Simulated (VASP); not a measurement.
Given:

```yaml
crystal:
  lattice:
    - [2.04381, -3.43421, 0.00000]
    - [2.04381, 3.43421, 0.00000]
    - [0.00000, 0.00000, 5.07470]
  atoms:
    - { symbol: Te, position: [0.33333, 0.66667, 0.25400] }
    - { symbol: Te, position: [0.66667, 0.33333, 0.74600] }
    - { symbol: Pt, position: [0.02335, 0.02335, 0.00000] }
```

All values below come from PBE GGA, VASP's PBE PAW potentials (set 64) (plane waves; VASP). Settings: 400 eV cut-off, 8×8×6 Γ-centred mesh, first-order Methfessel-Paxton smearing of 0.10 eV, potentials Te Pt.

**Question.** Give the stress tensor in GPa (positive for a compressed cell).

**Answer.** 
```
 7.47   0.00   0.00
 0.00  11.65  -1.09
 0.00  -1.09   8.58
```
The pressure is its mean diagonal, 9.23 GPa.

The compound is PtTe2 in the 1T layered structure. The cell was not relaxed at this level.
